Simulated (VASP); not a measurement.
Set up this calculation in VASP 6.6.1, as the native input.

```
Task                    : density of states
Functional              : PBE
Dispersion              : TS-HI
Potentials or basis     : VASP PAW PBE potentials, release 64 (Rb_sv, Ag, S)
Cutoff                  : 800 eV
k mesh                  : 4 × 4 × 4
Occupations             : tetrahedron, width 0.05 eV
Spin                    : spin-orbit coupling, no magnetisation
k mesh for the DOS      : 6 × 6 × 6
Occupations for the DOS : tetrahedron
Further INCAR settings  : ALGO = Normal; EDIFF = 1e-07; NBANDS = 34
```

RbAgS2:

```
Rb Ag S
1.0
     4.37437    0.00000    0.00000
     0.00000    2.76845    3.68950
     0.00000   -2.76845    3.68950
Rb Ag S
1 1 2
Direct
  0.00000 0.99870 0.99870
  0.50000 0.61463 0.61463
  0.50000 0.15169 0.45998
  0.50000 0.45998 0.15169
```

The cell was built by a generator and needn't be a form met in nature.

The input as run:

POSCAR

```
RbAgS2
1.0
    4.3743746700      0.0000000000      0.0000000000
    0.0000000000      2.7684514500      3.6895026600
    0.0000000000     -2.7684514500      3.6895026600
Rb Ag S
1 1 2
Direct
    0.0000000000      0.9987024100      0.9987024100
    0.5000000000      0.6146306400      0.6146306400
    0.5000000000      0.1516903600      0.4599756300
    0.5000000000      0.4599756300      0.1516903600
```

INCAR.step1

```
SYSTEM = RbAgS2
PREC     = Accurate       ! precision mode
ENCUT    = 800            ! plane-wave cutoff, eV
EDIFF    = 1E-7           ! SCF threshold, eV
ISMEAR   = -5             ! smearing method
SIGMA    = 0.05           ! smearing width, eV
LREAL    = .FALSE.        ! projectors in reciprocal space
LASPH    = .TRUE.         ! aspherical terms in the spheres
NELM     = 80             ! most SCF steps
ALGO     = Normal         ! electronic algorithm
ISIF     = 2              ! what is computed and relaxed
LWAVE    = .FALSE.        ! write WAVECAR
LCHARG   = .TRUE.         ! write CHGCAR
MAGMOM   = 0 0 0 0 0 0 0 0 0 0 0 0 ! initial moments
LSORBIT  = .TRUE.         ! spin-orbit coupling
GGA_COMPAT= .FALSE.      
LMAXMIX  = 4              ! l up to which the mixer works
GGA      = PE             ! functional
IVDW     = 21             ! dispersion correction
NBANDS   = 34             ! bands
```

KPOINTS.step1

```
regular mesh
0
G
  4 4 4
  0 0 0
```

INCAR.step2

```
SYSTEM = RbAgS2
PREC     = Accurate       ! precision mode
ENCUT    = 800            ! plane-wave cutoff, eV
EDIFF    = 1E-7           ! SCF threshold, eV
ISMEAR   = -5             ! smearing method
SIGMA    = 0.05           ! smearing width, eV
LREAL    = .FALSE.        ! projectors in reciprocal space
LASPH    = .TRUE.         ! aspherical terms in the spheres
NELM     = 80             ! most SCF steps
ALGO     = Normal         ! electronic algorithm
ISIF     = 2              ! what is computed and relaxed
LWAVE    = .FALSE.        ! write WAVECAR
LCHARG   = .FALSE.        ! write CHGCAR
MAGMOM   = 0 0 0 0 0 0 0 0 0 0 0 0 ! initial moments
LORBIT   = 11             ! projections on sites
LSORBIT  = .TRUE.         ! spin-orbit coupling
GGA_COMPAT= .FALSE.      
LMAXMIX  = 4              ! l up to which the mixer works
GGA      = PE             ! functional
IVDW     = 21             ! dispersion correction
NBANDS   = 34             ! bands
NEDOS    = 2001           ! points of the DOS
ICHARG   = 11             ! starting density
```

KPOINTS.step2

```
regular mesh
0
G
  6 6 6
  0 0 0
```

Potentials or basis: VASP PAW PBE potentials, release 64 (Rb_sv, Ag, S).

Run with:

```sh
$ cat potpaw_PBE.64/Rb_sv/POTCAR potpaw_PBE.64/Ag/POTCAR potpaw_PBE.64/S/POTCAR > POTCAR
$ cp INCAR.step1 INCAR
$ cp KPOINTS.step1 KPOINTS
$ mpirun -np 1 vasp_ncl > vasp.out
$ cp INCAR.step2 INCAR
$ cp KPOINTS.step2 KPOINTS
$ mpirun -np 1 vasp_ncl > vasp.out
```

Results of the run:

```yaml
Valence_electrons_inside_the_program's_atomic_spheres: Rb 7.34; Ag 10.02; S 3.93
Hirshfeld_charges: Rb +0.15; Ag +0.22; S -0.18 e
Dispersion_energy_per_atom: -0.265 eV
```

Wall time 27 min on 1 thread of Intel(R) Xeon(R) Platinum 8259CL CPU @ 2.50GHz (Skylake/Cascade Lake), with other jobs on the host, peak memory 1.1 GiB.
